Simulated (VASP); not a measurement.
Computed with PBEsol GGA, VASP's PBE PAW potentials (set 64) (plane waves; VASP 6.6.1).

VASP ran on this input.

KPOINTS:
```
Automatic mesh
0
Gamma
1 2 1
0 0 0
```

File POSCAR:
```
PRu
5.533390
  1.0000000000   0.0000000000   0.0000000000
  0.0000000000   0.5755838645   0.0000000000
  0.0000000000   0.0000000000   1.1080476887
P Ru
4 4
Cart
  0.6897100000   0.1438959661   0.0729760208
  0.3102900000   0.4316878984   1.0350716679
  0.8102900000   0.4316878984   0.6269998651
  0.1897100000   0.1438959661   0.4810478236
  0.4860600000   0.1438959661   0.7835226816
  0.5139400000   0.4316878984   0.3245250071
  0.0139400000   0.4316878984   0.2294988373
  0.9860600000   0.1438959661   0.8785488514
```

**INCAR**
```
# general
SYSTEM =PRu
PREC   =Accurate
ENCUT  =300
LREAL  =F
LASPH  =T

# electronic loop
EDIFF  =1E-6
NELM   =100
ALGO   =Normal
LMAXMIX=4

# smearing
ISMEAR =-1
SIGMA  =0.1

# functional
GGA    =PS

# ions
ISIF   =2

# output
LWAVE  =F
LCHARG =F
```

POTCAR, in this order: P Ru_pv (PBE.64 set). Program: vasp_std.

Q: What will the output report for the number of irreducible k-points (NKPTS), largest plane-wave count, number of space-group operations, FFT grid (NGX, NGY, NGZ)?

A: 
```
Item                                          Result
--------------------------------------  ------------
number of irreducible k-points (NKPTS)             2
largest plane-wave count                        1283
number of space-group operations                   8
FFT grid (NGX, NGY, NGZ)                32 × 18 × 36
```

The structure comes from a computed database's PRu entry (Pnma); how it stands against other phases isn't given here. The cell was not relaxed at this level. The k-mesh is coarse (spacing up to 1.14 per Å, 2π included), so energies from this run may not be converged in it; the set-up counts above simply follow from the input. The run is one of a series of settings (KPOINTS 1×2×1 Γ-centred mesh against the base run), some of them coarse on purpose.
